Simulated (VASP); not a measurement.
System: Tl2S, space group Fm-3m.

The structure is cubic, space group Fm-3m (No. 225). The conventional cell has a = 6.018 Å, b = 6.018 Å, c = 6.018 Å, α = 90.00°, β = 90.00°, γ = 90.00°. S has 8 Tl at 2.61 Å nearest. Tl has 4 S at 2.61 Å nearest. Farther neighbours and most contacts between anions are not listed.

```cif
data_structure
_symmetry_space_group_name_H-M 'P 1'
_symmetry_Int_Tables_number 1
_cell_length_a 4.2554
_cell_length_b 4.2554
_cell_length_c 4.2554
_cell_angle_alpha 60.000
_cell_angle_beta 60.000
_cell_angle_gamma 60.000
_cell_volume 54.49
loop_
_atom_site_label
_atom_site_type_symbol
_atom_site_fract_x
_atom_site_fract_y
_atom_site_fract_z
_atom_site_occupancy
S1 S 0.00000 0.00000 0.00000 1
Tl2 Tl 0.25000 0.25000 0.25000 1
Tl3 Tl 0.75000 0.75000 0.75000 1
```

Computed with VASP 6.6.1: PBEsol; plane waves and PAW (S, Tl_d); invented cell. Settings: PAW datasets (S, Tl_d), PAW release PBE 64, 12×12×12 k-mesh, ENCUT 400 eV, ISMEAR 0, SIGMA 0.02 eV.

**Question.** Give the electronic bands at this level of theory.

An even count of 32 valence electrons could fill 16 bands, but bands overlap in energy here, so the system is a metal. Of the bands kept, 4 cross the Fermi level on this path.

Electronic bands along the path, in eV, zero at the Fermi level; # counts the bands kept:

```
          point     #2     #3     #4     #5     #6     #7     #8    #9
              Γ  -3.75  -3.75  -3.75  -0.68  -0.62  -0.62  -0.62  6.23
0.48 of the way  -5.36  -5.36  -4.01  -2.54   1.25   1.25   2.02  5.84
              X  -6.80  -6.80  -4.91  -2.23   1.30   4.48   4.48  6.43
0.48 of the way  -7.82  -7.12  -3.43  -1.47   0.71   2.93   4.70  6.18
              W  -8.84  -7.45  -1.08  -1.08   0.29   0.74   5.37  5.37
0.48 of the way  -8.80  -6.91  -2.48  -0.17  -0.07   1.69   4.60  5.43
              K  -8.93  -6.15  -3.53  -0.19   0.27   2.84   3.49  5.34
0.48 of the way  -7.03  -4.45  -3.28  -1.82   0.42   1.58   3.43  5.11
              Γ  -3.75  -3.75  -3.75  -0.68  -0.62  -0.62  -0.62  6.23
0.52 of the way  -5.33  -4.35  -4.35  -1.08   0.54   0.54   2.84  4.95
              L  -5.92  -4.68  -4.68   0.93   0.93   1.06   2.60  6.54
0.52 of the way  -7.57  -5.34  -3.43  -0.59   1.15   2.02   3.55  5.66
              U  -8.93  -6.15  -3.53  -0.19   0.27   2.84   3.49  5.34
0.48 of the way  -8.82  -6.82  -2.61  -0.11  -0.09   1.80   4.50  5.42
              W  -8.84  -7.45  -1.08  -1.08   0.29   0.74   5.37  5.37
0.48 of the way  -7.79  -5.81  -2.84  -0.90   1.11   2.07   3.45  5.34
              L  -5.92  -4.68  -4.68   0.93   0.93   1.06   2.60  6.54
0.52 of the way  -7.57  -5.34  -3.43  -0.59   1.15   2.02   3.55  5.66
              K  -8.93  -6.15  -3.53  -0.19   0.27   2.84   3.49  5.34
      jump to U  -8.93  -6.15  -3.53  -0.19   0.27   2.84   3.49  5.34
0.48 of the way  -7.80  -6.60  -4.12  -1.68   0.97   3.85   4.05  6.21
              X  -6.80  -6.80  -4.91  -2.23   1.30   4.48   4.48  6.43
```

Of the projections kept (S, Tl), the largest for each band there; the rest of the weight can lie on other orbitals:

```
point       #2      #3       #4       #5       #6       #7       #8       #9
    Γ   S 0.71  S 0.71   S 0.71  Tl 1.00  Tl 1.00  Tl 1.00  Tl 1.00  Tl 0.99
    X   S 0.55  S 0.55  Tl 1.00  Tl 0.77   S 0.67  Tl 0.51  Tl 0.51        -
    W  Tl 0.81  S 0.52  Tl 0.60  Tl 0.60  Tl 0.77   S 0.53  Tl 0.65  Tl 0.65
    K  Tl 0.69  S 0.55  Tl 0.84  Tl 0.63   S 0.56  Tl 0.63  Tl 0.59  Tl 1.00
    Γ   S 0.71  S 0.71   S 0.71  Tl 1.00  Tl 1.00  Tl 1.00  Tl 1.00  Tl 0.99
    L  Tl 0.77  S 0.62   S 0.62  Tl 1.00  Tl 1.00   S 0.57  Tl 0.86  Tl 0.86
```

Measured cost of this study's runs, whether or not they are used above (VASP, Tl2S, 3 atoms, cutoff 400 eV), all on 4 MPI ranks of Intel Xeon 6975P-C (Granite Rapids), shared host:

| run | level | k-mesh | wall time |
| --- | --- | --- | --- |
| relaxation of atoms | PBEsol | 8×8×8 | 4.2 s |
| SCF and bands | PBEsol | 12×12×12 | 23 s |
| SCF and bands | PBEsol, spin-orbit | 8×8×8 | 51 s |
| SCF | PBE | 4×4×4 | 2 s |
| SCF and bands | HSE06 | 4×4×4 | 5.7 min |

[Lines on the potential files, build, host, timing and source positions are cut from VASP's logs without a mark.]

[Logs are printed without paths, hosts, clocks, repeated set-up lines and the standing remarks that a program may print on its own settings, such as how far it seeks lower states.]

[Hosts, paths, dates, database ids (printed as entryN), source tags and the programs' standing remarks are cut or masked in the printed files.]

[In band tables of VASP the shares of atoms and orbitals are scaled to a sum of 1 inside the atoms' spheres.]
